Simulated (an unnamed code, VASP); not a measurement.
**Cross-check of TiTeS (1T-TiSTe 3 layers, AA) between VASP and the unnamed code**

Aim: how closely do two programs agree when they are given the same cell, functional and k mesh? The cell is taken from a series of runs on this material, whose earlier steps may have relaxed, scaled, displaced or heated it; both programs get it as it stands.

Calculated with the unnamed code; plane waves, with VASP 6.6.1 beside it; PBE with D3(BJ).

## (1) The starting structure

The cell holds 9 atoms: 3 Te, 3 Ti and 3 S. Its edges and angles: a = 3.522 Å, b = 3.522 Å, c = 33.403 Å, α = 90.0°, β = 90.0°, γ = 120.0°. Vacuum lies along c.

## (2) VASP: single point, PBE with D3(BJ)

With cell and atoms fixed, the geometry can't cause a difference; cores, projectors, grids and the points listed under the comparison can.

Lines of VASP's logs that name or quote its potential files are left out.

INCAR reads:

```
SYSTEM = TiTeS
PREC = Accurate
ENCUT = 400
EDIFF = 1E-06
NELM = 120
ISMEAR = -1
SIGMA = 0.02585
LREAL = .FALSE.
ALGO = Normal
GGA = PE
IVDW = 12
NBANDS = 45
LASPH = .TRUE.
LORBIT = 11
LWAVE = .FALSE.
LCHARG = .FALSE.
ISIF = 2
LDIPOL = .TRUE.
IDIPOL = 3
DIPOL = 0.5 0.5 0.503
LVHAR = .TRUE.
GGA_COMPAT = .FALSE.
NELMDL = -8
KPAR = 2
```

POSCAR reads:

```
TiTeS
1.0
    3.5219816187      0.0000000000      0.0000000000
   -1.7609908094      3.0501255535      0.0000000000
    0.0000000000      0.0000000000     33.4028842115
Te Ti S
3 3 3
Direct
    0.6666666667      0.3333333333      0.2694378109
    0.6666666667      0.3333333333      0.4528565527
    0.6666666667      0.3333333333      0.6360273030
    0.0000000000      1.0000000000      0.3264248172
    0.0000000000      1.0000000000      0.5096017685
    0.0000000000      1.0000000000      0.6930672985
    0.3333333334      0.6666666666      0.3641969094
    0.3333333334      0.6666666666      0.5474153269
    0.3333333334      0.6666666666      0.7305621891
```

KPOINTS reads:

```
Automatic mesh
0
Gamma
18 18 1
0 0 0
```

The projector-augmented-wave data sets are Te, Ti_sv and S (PBE family, release 64).

Run with:

```console
$ mpirun -np 2 vasp_std
```

Numbers of over 12 decimals in the logs are rounded to 6 here.

The program printed:

```text
[banner, memory and clock lines left out]
running    2 mpi-ranks, on    1 nodes
 distrk:  each k-point on    1 cores,    2 groups
 distr:  one band on    1 cores,    1 groups

 POSCAR found type information on POSCAR TeTiS
 POSCAR found :  3 types and       9 ions
 LDA part: xc-table for (Slater+PW92), standard interpolation
 POSCAR, INCAR and KPOINTS ok, starting setup
 FFT: planning ... GRIDC
 FFT: planning ... GRID_SOFT
 FFT: planning ... GRID
 WAVECAR not read
 entering main loop
       N       E                     dE             d eps       ncg     rms          rms(c)
DAV:   1     0.629716554966E+03    0.62972E+03   -0.29829E+04  4018   0.119E+03
DAV:   2     0.298097255388E+02   -0.59991E+03   -0.58371E+03  3979   0.353E+02
DAV:   3    -0.513232373126E+02   -0.81133E+02   -0.80049E+02  4854   0.119E+02
DAV:   4    -0.615177720666E+02   -0.10195E+02   -0.10161E+02  5372   0.359E+01
DAV:   5    -0.623205083401E+02   -0.80274E+00   -0.80240E+00  4773   0.909E+00
DAV:   6    -0.623450867934E+02   -0.24578E-01   -0.24577E-01  5215   0.191E+00
DAV:   7    -0.623458293239E+02   -0.74253E-03   -0.74252E-03  4986   0.279E-01
DAV:   8    -0.623458443223E+02   -0.14998E-04   -0.14998E-04  5207   0.469E-02    0.237E+01
DAV:   9    -0.591304916487E+02    0.32154E+01   -0.10315E+02  4502   0.503E+01    0.218E+01
DAV:  10    -0.120448881817E+03   -0.61318E+02   -0.50138E+02  5243   0.589E+01    0.704E+01
DAV:  11    -0.766917654681E+02    0.43757E+02   -0.79957E+01  4389   0.229E+01    0.326E+01
DAV:  12    -0.537544902456E+02    0.22937E+02   -0.36317E+02  5235   0.249E+01    0.156E+01
DAV:  13    -0.641771229241E+02   -0.10423E+02   -0.93275E+01  4589   0.206E+01    0.228E+01
DAV:  14    -0.606606095548E+02    0.35165E+01   -0.60293E+01  4493   0.264E+01    0.108E+01
[...]
DAV:  45    -0.543231993792E+02    0.80581E-05   -0.32872E-06  3029   0.718E-03    0.252E-01
DAV:  46    -0.543231923484E+02    0.70308E-05   -0.32087E-06  1800   0.600E-03    0.233E-01
DAV:  47    -0.543231892147E+02    0.31337E-05   -0.58559E-05  3886   0.222E-02    0.161E-01
DAV:  48    -0.543231898943E+02   -0.67959E-06   -0.14223E-05  3804   0.128E-02    0.114E-01
DAV:  49    -0.543231933281E+02   -0.34338E-05   -0.63190E-06  3570   0.928E-03    0.925E-02
DAV:  50    -0.543231955993E+02   -0.22712E-05   -0.34752E-06  2468   0.719E-03    0.653E-02
DAV:  51    -0.543231998264E+02   -0.42271E-05   -0.19670E-05  3667   0.122E-02    0.317E-02
DAV:  52    -0.543232001561E+02   -0.32976E-06   -0.33535E-06  2846   0.716E-03
   1 F= -.58020549E+02 E0= -.58015672E+02  d E =-.975463E-02
```

From OUTCAR (step 2):

```text
ion  position               nearest neighbor table
   1  0.667  0.333  0.269-   4 2.79   4 2.79   4 2.79
   2  0.667  0.333  0.453-   5 2.78   5 2.78   5 2.78
   3  0.667  0.333  0.636-   6 2.79   6 2.79   6 2.79
   4  0.000  0.000  0.326-   7 2.39   7 2.39   7 2.39   1 2.79   1 2.79   1 2.79
   5  0.000  0.000  0.510-   8 2.39   8 2.39   8 2.39   2 2.78   2 2.78   2 2.78
   6  0.000  0.000  0.693-   9 2.39   9 2.39   9 2.39   3 2.79   3 2.79   3 2.79
   7  0.333  0.667  0.364-   4 2.39   4 2.39   4 2.39
   8  0.333  0.667  0.547-   5 2.39   5 2.39   5 2.39
   9  0.333  0.667  0.731-   6 2.39   6 2.39   6 2.39

  LATTYP: Found a hexagonal cell.
 ALAT       =     3.5219816187
 C/A-ratio  =     9.4841165650

 Subroutine GETGRP returns: Found  6 space group operations
 (whereof  6 operations were pure point group operations)

The static configuration has the point symmetry C_3v.

 Found     37 irreducible k-points:

   k-points           NKPTS =     37   k-points in BZ     NKDIM =     37   number of bands    NBANDS=     45

   dimension x,y,z NGX =    24 NGY =   24 NGZ =  224
   dimension x,y,z NGXF=    48 NGYF=   48 NGZF=  448

   ENCUT  =  400.0 eV  29.40 Ry    5.42 a.u.   5.74  5.74 54.47*2*pi/ulx,y,z

   NELECT =      72.0000    total number of electrons

 k-points in reciprocal lattice and weights: Automatic mesh
   0.00000000  0.00000000  0.00000000       0.003
   0.05555556  0.00000000  0.00000000       0.019
   0.11111111  0.00000000  0.00000000       0.019
   0.16666667 -0.00000000  0.00000000       0.019
   0.22222222  0.00000000  0.00000000       0.019
   0.27777778  0.00000000  0.00000000       0.019
   0.33333333 -0.00000000  0.00000000       0.019
   0.38888889 -0.00000000  0.00000000       0.019
   0.44444444  0.00000000  0.00000000       0.019
[...]
0.33333333  0.27777778  0.00000000       0.037
   0.33333333  0.33333333  0.00000000       0.006

 dipolmoment           0.000000      0.000000      0.032764 electrons x Angstroem

 average (electrostatic) potential at core
       1 -92.6531       2 -92.6492       3 -92.6457       4 -80.0039       5 -79.9804
       6 -80.0147       7 -90.1081       8 -90.0733       9 -89.9534

 E-fermi :   1.7193

 k-point     1 :       0.0000    0.0000    0.0000
  band No.  band energies     occupation
    ...
     26      -1.2493      2.00000
     27      -1.2493      2.00000
     28      -1.1496      2.00000
     29      -0.2829      2.00000
     30       0.5512      2.00000
     31       1.9836      0.00007
     32       1.9836      0.00007
     33       2.0006      0.00004
     34       2.0006      0.00004
     35       2.0088      0.00003
    ...

 k-point     2 :       0.0556    0.0000    0.0000
  band No.  band energies     occupation
    ...
     26      -1.2909      2.00000
     27      -1.2436      2.00000
     28      -0.8990      2.00000
     29      -0.1998      2.00000
     30       0.5836      2.00000
     31       1.7814      0.16560
     32       1.8159      0.04647
     33       1.8482      0.01354
     34       1.8631      0.00765
     35       1.8877      0.00296
    ...

 k-point     3 :       0.1111    0.0000    0.0000
  band No.  band energies     occupation
    ...
     32       1.2460      2.00000
     33       1.3104      2.00000
     34       1.6237      1.95153
     35       1.6674      1.76284
     36       1.7073      1.22836
     37       2.2602      0.00000
     38       2.2781      0.00000
     39       2.2910      0.00000
     40       2.9336      0.00000
     41       3.0038      0.00000
    ...

 Edisp (eV)   -3.69735

  Total      -0.16431    -0.16431    -0.18865     0.00000    -0.00000     0.00000
  in kB      -0.73365    -0.73365    -0.84231     0.00000    -0.00000     0.00000
  external pressure =       -0.77 kB  Pullay stress =        0.00 kB

  energy-cutoff  :      400.00
  volume of cell :      358.83
      direct lattice vectors                 reciprocal lattice vectors
     3.521981619  0.000000000  0.000000000     0.283931067  0.163927678  0.000000000
    -1.760990809  3.050125554  0.000000000     0.000000000  0.327855356  0.000000000
     0.000000000  0.000000000 33.402884212     0.000000000  0.000000000  0.029937535

 POSITION                                       TOTAL-FORCE (eV/Angst)
 -----------------------------------------------------------------------------------
      1.76099      1.01671      9.00000         0.000000     -0.000000     -0.006849
      1.76099      1.01671     15.12671         0.000000     -0.000000     -0.006579
      1.76099      1.01671     21.24515         0.000000     -0.000000     -0.002864
      0.00000      0.00000     10.90353        -0.000000     -0.000000     -0.000811
      0.00000      0.00000     17.02217        -0.000000     -0.000000     -0.003857
      0.00000      0.00000     23.15045         0.000000      0.000000     -0.007503
      0.00000      2.03342     12.16523        -0.000000     -0.000000      0.008062
      0.00000      2.03342     18.28525        -0.000000      0.000000      0.009611
      0.00000      2.03342     24.40288         0.000000     -0.000000      0.010789
 -----------------------------------------------------------------------------------
    total drift:                               -0.000000      0.000000     -0.000070

  FREE ENERGIE OF THE ION-ELECTRON SYSTEM (eV)
  ---------------------------------------------------
  free  energy   TOTEN  =       -58.0205492037 eV

  energy  without entropy=      -58.0107945785  energy(sigma->0) =      -58.01567189

 vacuum level on the upper side and lower side of the slab         6.839         6.288

 total charge
# of ion       s       p       d       tot
------------------------------------------
    1        1.393   1.979   0.042   3.414
    2        1.398   1.969   0.045   3.411
    3        1.398   1.966   0.045   3.408
    4        2.177   6.155   1.887  10.219
    5        2.178   6.156   1.886  10.220
    6        2.179   6.158   1.877  10.214
    7        1.350   2.399   0.000   3.749
    8        1.350   2.399   0.000   3.749
    9        1.349   2.402   0.000   3.751
--------------------------------------------------
tot         14.771  31.581   5.782  52.134

[... 3 further parts left out ...]
```

This run has no spin polarisation, so a moment on Ti, if there is one, isn't seen.

[end of part 1 of 2]

[Lines on the potential files, build, host, timing and source positions are cut from VASP's logs without a mark.]

[Logs are printed without paths, hosts, clocks, repeated set-up lines and the standing remarks that a program may print on its own settings, such as how far it seeks lower states.]

[Hosts, paths, dates, database ids (printed as entryN), source tags and the programs' standing remarks are cut or masked in the printed files.]

[VASP runs that did not converge can be left out without a line of their own.]
